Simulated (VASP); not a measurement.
# 1T-TiS2 monolayer and its bilayer, part 4 of 5

Aim: relax 1T-TiS2 monolayer, place its levels against the vacuum, then find how two sheets stack and bind.

VASP 6.6.1; PBE with D3(BJ), no spin polarisation; plane waves and PAW (Ti, S).

So far. Step 11 (A rigid stacking): Energy at zero smearing: -41.45652 eV.

**12. Relaxing the bilayer**

The lowest stacking relaxes at the monolayer's lattice.

INCAR

```
SYSTEM = TiS2
PREC = Normal
ENCUT = 350
EDIFF = 1E-06
NELM = 120
ISMEAR = 0
SIGMA = 0.03
LREAL = .FALSE.
ALGO = Fast
GGA = PE
IVDW = 12
NBANDS = 22
LASPH = .TRUE.
LORBIT = 11
LWAVE = .FALSE.
LCHARG = .FALSE.
KPAR = 4
IBRION = 2
NSW = 50
ISIF = 2
EDIFFG = -0.015
POTIM = 0.4
MAXMIX = 40
IDIPOL = 3
LDIPOL = .TRUE.
DIPOL = 0.5 0.5 0.5
```

POSCAR

```
TiS2
1.0
    3.3581736348      0.0000000000      0.0000000000
   -1.6790868174      2.9082636780      0.0000000000
    0.0000000000      0.0000000000     25.8451710360
Ti S
2 4
Direct
    0.0000000000      0.0000000000      0.3844545200
    0.0000000000      0.0000000000      0.6155454800
    0.3333333300      0.6666666700      0.3288815500
    0.6666666700      0.3333333300      0.4400274800
    0.3333333300      0.6666666700      0.5599725200
    0.6666666700      0.3333333300      0.6711184500
```

KPOINTS

```
Automatic mesh
0
Gamma
12 12 1
0 0 0
```

Potentials, in the order of the species: Ti and S (PBE family, release 64).

On the command line:

```bash
$ mpirun -np 4 vasp_std
```

Output:

```text
[... set-up lines as in an earlier step ...]
 entering main loop
       N       E                     dE             d eps       ncg     rms          rms(c)
[... 7 cycles as in an earlier step ...]
RMM:   8    -0.396096889070E+02    0.31227E+00   -0.73380E+00   847   0.186E+01    0.560E+00
RMM:   9    -0.394861008506E+02    0.12359E+00   -0.13418E+00   836   0.983E+00    0.208E+00
RMM:  10    -0.395094665596E+02   -0.23366E-01   -0.47825E-01   891   0.278E+00    0.140E+00
RMM:  11    -0.395115406104E+02   -0.20741E-02   -0.71581E-02   858   0.140E+00    0.447E-01
RMM:  12    -0.395132196219E+02   -0.16790E-02   -0.16085E-02   848   0.825E-01    0.317E-01
RMM:  13    -0.395128802880E+02    0.33933E-03   -0.57703E-03   923   0.347E-01    0.184E-01
RMM:  14    -0.395125474111E+02    0.33288E-03   -0.41559E-03   847   0.273E-01    0.118E-01
RMM:  15    -0.395127218008E+02   -0.17439E-03   -0.74291E-04   927   0.153E-01    0.111E-01
RMM:  16    -0.395129008707E+02   -0.17907E-03   -0.14526E-04   839   0.697E-02    0.340E-02
RMM:  17    -0.395129116361E+02   -0.10765E-04   -0.57806E-05   855   0.434E-02    0.329E-02
RMM:  18    -0.395129840106E+02   -0.72374E-04   -0.22883E-04   843   0.602E-02    0.412E-02
RMM:  19    -0.395130431946E+02   -0.59184E-04   -0.58625E-05   863   0.407E-02    0.287E-02
RMM:  20    -0.395130420690E+02    0.11256E-05   -0.97089E-06   775   0.178E-02    0.262E-02
RMM:  21    -0.395130439781E+02   -0.19092E-05   -0.12025E-06   552   0.653E-03    0.252E-02
RMM:  22    -0.395130705779E+02   -0.26600E-04   -0.37264E-05  1063   0.233E-02    0.299E-02
RMM:  23    -0.395130734635E+02   -0.28855E-05   -0.24326E-06   540   0.967E-03    0.324E-02
RMM:  24    -0.395130724566E+02    0.10069E-05   -0.86508E-07   534   0.663E-03    0.290E-02
RMM:  25    -0.395130861851E+02   -0.13729E-04   -0.45074E-04  1413   0.782E-02    0.261E-02
RMM:  26    -0.395130821528E+02    0.40323E-05   -0.52074E-06   760   0.110E-02    0.177E-02
RMM:  27    -0.395130827845E+02   -0.63179E-06   -0.17064E-06   539   0.615E-03
   1 F= -.41471463E+02 E0= -.41471159E+02  d E =-.414715E+02
 curvature:   0.00 expect dE= 0.000E+00 dE for cont linesearch  0.000E+00
 trial: gam= 0.00000 g(F)=  0.904E-03 g(S)=  0.000E+00 ort = 0.000E+00 (trialstep = 0.100E+01)
 search vector abs. value=  0.904E-03
 bond charge predicted
       N       E                     dE             d eps       ncg     rms          rms(c)
DAV:   1    -0.395133173058E+02   -0.23515E-03   -0.27571E-02   884   0.831E-01    0.894E-02
RMM:   2    -0.395133914663E+02   -0.74161E-04   -0.13646E-03   864   0.210E-01    0.717E-02
RMM:   3    -0.395135908922E+02   -0.19943E-03   -0.12992E-03   844   0.171E-01    0.104E-01
RMM:   4    -0.395133515017E+02    0.23939E-03   -0.11028E-03   844   0.160E-01    0.722E-02
RMM:   5    -0.395134180778E+02   -0.66576E-04   -0.48251E-04   844   0.926E-02    0.671E-02
RMM:   6    -0.395133773327E+02    0.40745E-04   -0.48128E-05   836   0.507E-02    0.482E-02
RMM:   7    -0.395133616410E+02    0.15692E-04   -0.47838E-05   836   0.309E-02    0.322E-02
RMM:   8    -0.395133633284E+02   -0.16874E-05   -0.65772E-05   863   0.308E-02    0.217E-02
RMM:   9    -0.395133625949E+02    0.73354E-06   -0.75380E-06   760   0.211E-02
   2 F= -.41472231E+02 E0= -.41471928E+02  d E =-.767770E-03
[... from here on, the cycles between the ionic steps are left out ...]
   3 F= -.41472635E+02 E0= -.41472333E+02  d E =-.117200E-02
   4 F= -.41472583E+02 E0= -.41472282E+02  d E =-.111946E-02
   5 F= -.41472755E+02 E0= -.41472453E+02  d E =-.129180E-02
   6 F= -.41473284E+02 E0= -.41472982E+02  d E =-.528932E-03
   7 F= -.41474713E+02 E0= -.41474412E+02  d E =-.195794E-02
   8 F= -.41476831E+02 E0= -.41476531E+02  d E =-.407596E-02
   9 F= -.41478032E+02 E0= -.41477734E+02  d E =-.527742E-02
  10 F= -.41478437E+02 E0= -.41478138E+02  d E =-.404735E-03
  11 F= -.41479318E+02 E0= -.41479020E+02  d E =-.128593E-02
  12 F= -.41481018E+02 E0= -.41480720E+02  d E =-.298620E-02
  13 F= -.41484243E+02 E0= -.41483945E+02  d E =-.621079E-02
  14 F= -.41489911E+02 E0= -.41489613E+02  d E =-.118785E-01
  15 F= -.41496936E+02 E0= -.41496640E+02  d E =-.189040E-01
  16 F= -.41503035E+02 E0= -.41502739E+02  d E =-.609923E-02
  17 F= -.41504268E+02 E0= -.41503971E+02  d E =-.733176E-02
  18 F= -.41504277E+02 E0= -.41503980E+02  d E =-.734101E-02
  19 F= -.41504738E+02 E0= -.41504440E+02  d E =-.461090E-03
  20 F= -.41504736E+02 E0= -.41504437E+02  d E =-.458606E-03
  21 F= -.41504736E+02 E0= -.41504438E+02  d E =-.458934E-03
  22 F= -.41504782E+02 E0= -.41504484E+02  d E =-.462529E-04
  23 F= -.41504867E+02 E0= -.41504569E+02  d E =-.131262E-03
  24 F= -.41504823E+02 E0= -.41504525E+02  d E =-.867184E-04
  25 F= -.41504889E+02 E0= -.41504591E+02  d E =-.153003E-03
  26 F= -.41504917E+02 E0= -.41504619E+02  d E =-.283135E-04
  27 F= -.41504994E+02 E0= -.41504696E+02  d E =-.104651E-03
  28 F= -.41505101E+02 E0= -.41504803E+02  d E =-.211607E-03
  29 F= -.41505144E+02 E0= -.41504846E+02  d E =-.254339E-03
  30 F= -.41505172E+02 E0= -.41504875E+02  d E =-.282906E-04
  31 F= -.41505243E+02 E0= -.41504946E+02  d E =-.999012E-04
  32 F= -.41505357E+02 E0= -.41505059E+02  d E =-.213034E-03
  33 F= -.41505465E+02 E0= -.41505168E+02  d E =-.321212E-03
  34 F= -.41505610E+02 E0= -.41505313E+02  d E =-.145678E-03
 trial-energy change:   -0.000146  1 .order   -0.000148   -0.000198   -0.000097
 step:   1.1881(harm=  1.1881)  dis= 0.00228  next Energy=   -41.505659 (dE=-0.194E-03)
 bond charge predicted
       N       E                     dE             d eps       ncg     rms          rms(c)
DAV:   1    -0.394645493303E+02    0.72369E-04   -0.42877E-03   836   0.324E-01    0.358E-02
RMM:   2    -0.394645588094E+02   -0.94792E-05   -0.18809E-04   836   0.986E-02    0.899E-03
RMM:   3    -0.394645643545E+02   -0.55450E-05   -0.47542E-05   873   0.397E-02    0.154E-02
RMM:   4    -0.394645647863E+02   -0.43178E-06   -0.88227E-06   810   0.175E-02
  35 F= -.41505651E+02 E0= -.41505353E+02  d E =-.186209E-03
 curvature:  -0.63 expect dE=-0.492E-05 dE for cont linesearch -0.869E-06
 trial: gam= 0.00000 g(F)=  0.784E-05 g(S)=  0.000E+00 ort =-0.218E-04 (trialstep = 0.724E+00)
 search vector abs. value=  0.784E-05
 reached required accuracy - stopping structural energy minimisation
```

The job ended after 1.8 min (4 MPI ranks of Intel Xeon 6975P-C (Granite Rapids), shared host; peak memory 0.86 GiB; 7 min of CPU time).

OUTCAR, selected parts (step 12):

```text
   NELECT =      32.0000    total number of electrons

 Edisp (eV)   -2.04099

 E-fermi :  -1.4616

 k-point     1 :       0.0000    0.0000    0.0000
  band No.  band energies     occupation
    ...
      8      -4.1283      2.00000
      9      -4.0968      2.00000
     10      -4.0968      2.00000
     11      -3.4346      2.00000
     12      -2.1482      2.00000
     13      -1.3495      0.00000
     14      -1.3495      0.00000
     15      -1.2309      0.00000
     16      -1.2309      0.00000
     17      -0.9493      0.00000
    ...

 Edisp (eV)   -2.04109

  Total      -0.27645    -0.27645    -0.07801    -0.00000     0.00000     0.00000
  in kB      -1.75471    -1.75471    -0.49513    -0.00000     0.00000     0.00000
  external pressure =       -1.33 kB  Pullay stress =        0.00 kB

 POSITION                                       TOTAL-FORCE (eV/Angst)
 -----------------------------------------------------------------------------------
     -0.00000      0.00000     10.13835         0.000000      0.000000      0.006470
      0.00000      0.00000     15.70682         0.000000      0.000000     -0.006470
     -0.00000      1.93884      8.69816         0.000000      0.000000      0.002336
      1.67909      0.96942     11.56809        -0.000000     -0.000000     -0.007367
     -0.00000      1.93884     14.27708        -0.000000      0.000000      0.007367
      1.67909      0.96942     17.14701         0.000000      0.000000     -0.002336
 -----------------------------------------------------------------------------------
    total drift:                               -0.000000      0.000000      0.000000

  FREE ENERGIE OF THE ION-ELECTRON SYSTEM (eV)
  ---------------------------------------------------
  free  energy   TOTEN  =       -41.5056509440 eV

  energy  without entropy=      -41.5050551992  energy(sigma->0) =      -41.50535307

 vacuum level on the upper side and lower side of the slab         4.172         4.172

[... 10 parts as in an earlier step ...]

[... 9 further parts left out ...]
```

CONTCAR:

```
TiS2
   1.00000000000000
     3.3581736348000000    0.0000000000000000    0.0000000000000000
    -1.6790868174000000    2.9082636780000000    0.0000000000000000
     0.0000000000000000    0.0000000000000000   25.8451710360000000
  Ti              S
     2     4
Direct
     0.0000000000000000    0.0000000000000000    0.3922724014543649
     0.0000000000000000    0.0000000000000000    0.6077275985456350
     0.3333333300000021    0.6666666699999979    0.3365486767084395
     0.6666666699999979    0.3333333300000021    0.4475918888701512
     0.3333333300000021    0.6666666699999979    0.5524081111298489
     0.6666666699999979    0.3333333300000021    0.6634513232915605
```

Relaxation path (22 of 35):

```csv
step,energy less that of the first step (eV),largest force (eV/Å)
1,0.0000,0.0929
3,-0.0012,0.0675
4,-0.0011,0.1327
6,-0.0018,0.0949
7,-0.0033,0.1108
9,-0.0066,0.1927
11,-0.0079,0.1916
12,-0.0096,0.1925
14,-0.0184,0.2089
16,-0.0316,0.1053
17,-0.0328,0.0717
19,-0.0333,0.0201
20,-0.0333,0.0228
22,-0.0333,0.0173
24,-0.0334,0.0538
25,-0.0334,0.0373
27,-0.0335,0.0238
29,-0.0337,0.0557
30,-0.0337,0.0516
32,-0.0339,0.0468
33,-0.0340,0.0494
35,-0.0342,0.0074
```

The atoms that moved most (Å):

| atom | dx | dy | dz | length |
| --- | --- | --- | --- | --- |
| Ti1 | 0.000 | 0.000 | 0.202 | 0.202 |
| Ti2 | 0.000 | 0.000 | -0.202 | 0.202 |
| S6 | 0.000 | 0.000 | -0.198 | 0.198 |
| S3 | 0.000 | 0.000 | 0.198 | 0.198 |
| S4 | 0.000 | 0.000 | 0.196 | 0.196 |
| S5 | 0.000 | 0.000 | -0.196 | 0.196 |

Final coordinates:

```xyz
6
Lattice="3.3582 0.0000 0.0000 -1.6791 2.9083 0.0000 0.0000 0.0000 25.8452" Properties=species:S:1:pos:R:3
Ti    0.0000    0.0000   10.1383
Ti    0.0000    0.0000   15.7068
S     0.0000    1.9388    8.6982
S     1.6791    0.9694   11.5681
S     0.0000    1.9388   14.2771
S     1.6791    0.9694   17.1470
```

This step gave:

| Property | Result |
| --- | --- |
| electronic cycles | 271 |
| free energy (TOTEN) | -41.51 eV |
| energy at zero smearing | -41.51 eV |
| Fermi energy | -1.462 eV |
| dipole moment | 0, 0, 0 e·Å |

The run ended after 35 ionic steps, 0.034 eV below its first step, once the forces on the free atoms met EDIFFG = -0.015.

**13. Levels and bands of the bilayer**

The same static run as for one sheet shows what the neighbour does to the levels.

INCAR: that of step 12 with these lines changed.

```diff
@@ -17,8 +17,2 @@
 KPAR = 4
-IBRION = 2
-NSW = 50
-ISIF = 2
-EDIFFG = -0.015
-POTIM = 0.4
-MAXMIX = 40
 IDIPOL = 3
@@ -26 +20,4 @@
 DIPOL = 0.5 0.5 0.5
+LVHAR = .TRUE.
+LVACPOTAV = .TRUE.
+NEDOS = 1500
```

POSCAR

```
TiS2
1.0
    3.3581736348      0.0000000000      0.0000000000
   -1.6790868174      2.9082636780      0.0000000000
    0.0000000000      0.0000000000     25.8451710360
Ti S
2 4
Direct
    0.0000000000      0.0000000000      0.3922724015
    0.0000000000      0.0000000000      0.6077275985
    0.3333333300      0.6666666700      0.3365486767
    0.6666666700      0.3333333300      0.4475918889
    0.3333333300      0.6666666700      0.5524081111
    0.6666666700      0.3333333300      0.6634513233
```

KPOINTS is that of step 12.

KPOINTS_OPT

```
Line mode
14
Line-mode
Reciprocal
  0.00000000   0.00000000   0.00000000 GAMMA
  0.50000000   0.00000000   0.00000000 M

  0.50000000   0.00000000   0.00000000 M
  0.33333333   0.33333333   0.00000000 K

  0.33333333   0.33333333   0.00000000 K
  0.00000000   0.00000000   0.00000000 GAMMA
```

On the command line:

```bash
$ mpirun -np 4 vasp_std
```

Output:

```text
[... set-up lines as in an earlier step ...]
 entering main loop
       N       E                     dE             d eps       ncg     rms          rms(c)
DAV:   1     0.239728871920E+03    0.23973E+03   -0.90114E+03   836   0.833E+02
DAV:   2    -0.303037498740E+01   -0.24276E+03   -0.23289E+03  1172   0.217E+02
DAV:   3    -0.453559929532E+02   -0.42326E+02   -0.40947E+02  1094   0.988E+01
DAV:   4    -0.468530539852E+02   -0.14971E+01   -0.14655E+01  1048   0.217E+01
DAV:   5    -0.469024005045E+02   -0.49347E-01   -0.49332E-01  1042   0.407E+00    0.261E+01
RMM:   6    -0.406428359003E+02    0.62596E+01   -0.49336E+01   872   0.411E+01    0.853E+00
RMM:   7    -0.398833091621E+02    0.75953E+00   -0.11306E+01   836   0.260E+01    0.111E+01
RMM:   8    -0.395741476587E+02    0.30916E+00   -0.74299E+00   850   0.189E+01    0.560E+00
RMM:   9    -0.394391704454E+02    0.13498E+00   -0.13918E+00   848   0.102E+01    0.220E+00
RMM:  10    -0.394602818807E+02   -0.21111E-01   -0.45974E-01  1016   0.273E+00    0.146E+00
RMM:  11    -0.394625865139E+02   -0.23046E-02   -0.76061E-02  1009   0.138E+00    0.353E-01
RMM:  12    -0.394650868916E+02   -0.25004E-02   -0.15598E-02  1028   0.715E-01    0.369E-01
RMM:  13    -0.394649836482E+02    0.10324E-03   -0.37528E-03  1091   0.288E-01    0.277E-01
RMM:  14    -0.394641575134E+02    0.82613E-03   -0.84360E-03  1133   0.362E-01    0.219E-01
RMM:  15    -0.394642366073E+02   -0.79094E-04   -0.44465E-04  1028   0.148E-01    0.139E-01
RMM:  16    -0.394643529567E+02   -0.11635E-03   -0.19046E-04   999   0.793E-02    0.371E-02
RMM:  17    -0.394643387176E+02    0.14239E-04   -0.10001E-04  1023   0.521E-02    0.497E-02
RMM:  18    -0.394644866859E+02   -0.14797E-03   -0.49477E-04  1230   0.882E-02    0.440E-02
RMM:  19    -0.394645002892E+02   -0.13603E-04   -0.50667E-05   962   0.415E-02    0.286E-02
RMM:  20    -0.394644983773E+02    0.19119E-05   -0.53024E-05   991   0.304E-02    0.181E-02
RMM:  21    -0.394645324632E+02   -0.34086E-04   -0.12256E-05   938   0.232E-02    0.140E-02
RMM:  22    -0.394645388426E+02   -0.63794E-05   -0.33779E-06   789   0.829E-03    0.133E-02
RMM:  23    -0.394645452848E+02   -0.64422E-05   -0.91754E-06   910   0.147E-02    0.359E-03
RMM:  24    -0.394645515214E+02   -0.62366E-05   -0.72144E-06   886   0.131E-02    0.505E-03
RMM:  25    -0.394645571956E+02   -0.56742E-05   -0.73459E-07   540   0.637E-03    0.308E-03
RMM:  26    -0.394645597958E+02   -0.26002E-05   -0.27919E-07   504   0.319E-03    0.337E-03
RMM:  27    -0.394645617641E+02   -0.19683E-05   -0.88418E-07   510   0.494E-03    0.123E-03
RMM:  28    -0.394645643731E+02   -0.26090E-05   -0.26916E-07   492   0.306E-03    0.192E-03
RMM:  29    -0.394645645007E+02   -0.12764E-06   -0.25689E-08   204   0.124E-03
 [... a notice as in an earlier step ...]

   1 F= -.41505651E+02 E0= -.41505353E+02  d E =-.595756E-03
 Start KPOINTS_OPT (optional k-point list driver)
k-point batch [1-19\42]
       N       E                     dE             ncg
DAV:   1     0.360962487628E+03   -0.10224E+05      836
DAV:   2    -0.331180093503E+04   -0.36728E+04     1026
DAV:   3    -0.395440922488E+04   -0.64261E+03     1148
DAV:   4    -0.399118712594E+04   -0.36778E+02     1056
DAV:   5    -0.399325189643E+04   -0.20648E+01     1062
DAV:   6    -0.399334368354E+04   -0.91787E-01     1056
DAV:   7    -0.399334786103E+04   -0.41775E-02     1116
DAV:   8    -0.399334800198E+04   -0.14095E-03      868
DAV:   9    -0.399334800727E+04   -0.52966E-05      640
DAV:  10    -0.399334800758E+04   -0.30837E-06      454
[...]
k-point batch [39-42\42]
       N       E                     dE             ncg
DAV:   1     0.121195408717E+05   -0.12423E+03      176
DAV:   2     0.114307687629E+05   -0.68877E+03      214
DAV:   3     0.113174769069E+05   -0.11329E+03      248
DAV:   4     0.113069460457E+05   -0.10531E+02      274
DAV:   5     0.113056432978E+05   -0.13027E+01      224
DAV:   6     0.113056091754E+05   -0.34122E-01      270
DAV:   7     0.113056085715E+05   -0.60385E-03      224
DAV:   8     0.113056085510E+05   -0.20533E-04      244
DAV:   9     0.113056085503E+05   -0.69547E-06      146
```

Elapsed: 14 s, on 4 MPI ranks; peak memory 0.97 GiB; 55 s of CPU time.

(Part 4 of 5 ends here.)

[Lines on the potential files, build, host, timing and source positions are cut from VASP's logs without a mark.]

[Logs are printed without paths, hosts, clocks, repeated set-up lines and the standing remarks that a program may print on its own settings, such as how far it seeks lower states.]

[Hosts, paths, dates, database ids (printed as entryN), source tags and the programs' standing remarks are cut or masked in the printed files.]

[Runs that stopped without an error message from VASP are left out.]

[In band tables of VASP the shares of atoms and orbitals are scaled to a sum of 1 inside the atoms' spheres.]
